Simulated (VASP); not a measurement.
A 63-atom supercell of GaAs (zinc blende) holds Ga vacancy in charge state +2. It is relaxed twice, with the total moment held at 1 and at 3 μB. Computed with PBE GGA, VASP's PBE PAW potentials (set 64) (plane waves; VASP). Numerical set-up: PREC = Normal, LREAL = Auto, ISYM = 0, NELECT = 251.0, EDIFF = 1E-5, 400 eV cut-off, 1×1×1 Γ-centred mesh, Gaussian smearing of 0.050 eV, potentials Ga As.

The cell is charged, with a uniform compensating background. The supercell is sampled at Γ alone, which is coarse: total energies, pressure and levels can be off, energies of defects by several tenths of an eV.

Question: Which spin state lies lower, and by how much?

Answer: The state with 1 μB lies lower, by 0.44 eV.

The cell is a supercell with a defect, built from GaAs (zinc blende).
